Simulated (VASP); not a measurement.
VASP runs on CaSe (space group Fm-3m) share one base input (PBE GGA, plane waves, VASP's PBE PAW potentials (set 64)) and change the settings named in each case.

### KPOINTS
```
Automatic mesh
0
Gamma
6 6 6
0 0 0
```

INCAR:
```
ALGO = Normal
EDIFF = 1E-6
ENCUT = 300
GGA = PE
ISIF = 2
ISMEAR = 0
LASPH = .TRUE.
LCHARG = .FALSE.
LMAXMIX = 4
LREAL = .FALSE.
LWAVE = .FALSE.
NELM = 100
PREC = Accurate
SIGMA = 0.01
SYSTEM = CaSe
```

### POSCAR
```
CaSe
1
    0.0000000000     3.0400410000     3.0400410000
    3.0400410000     0.0000000000     3.0400410000
    3.0400410000     3.0400410000     0.0000000000
Ca Se
1 1
Direct
  0.0000000000   0.0000000000   0.0000000000
  0.5000000000   0.5000000000   0.5000000000
```

POTCAR, in this order: Ca_sv Se (PBE.64 set). Program: vasp_std.

| change | E (eV/atom) | P (GPa) | gap on the mesh (eV) |
|---|---|---|---|
| base run | -4.7342 | -2.54 | 2.20 |
| GGA removed, POTCAR Ca_sv Se (LDA.64 set) | (withheld) | (withheld) | (withheld) |
| GGA_COMPAT = .FALSE., LNONCOLLINEAR = .TRUE., LSORBIT = .TRUE., MAGMOM = 0.0 0.0 0.0 0.0 0.0 0.0, program vasp_ncl | -4.7445 | -2.53 | 2.07 |
| KPOINTS 4×4×4 Γ-centred mesh | (withheld) | (withheld) | (withheld) |

**Question.** Fill in the missing entries.

**Answer.** 
- GGA removed, POTCAR Ca_sv Se (LDA.64 set), E (eV/atom): -5.2180
- GGA removed, POTCAR Ca_sv Se (LDA.64 set), P (GPa): -6.11
- GGA removed, POTCAR Ca_sv Se (LDA.64 set), gap on the mesh (eV): 2.04
- KPOINTS 4×4×4 Γ-centred mesh, E (eV/atom): -4.7279
- KPOINTS 4×4×4 Γ-centred mesh, P (GPa): -2.46
- KPOINTS 4×4×4 Γ-centred mesh, gap on the mesh (eV): 2.19

Energies of different potentials or functionals have different zeros.

The structure comes from a computed database's CaSe entry; how it stands against other phases isn't given here. The cell was not relaxed at this level.
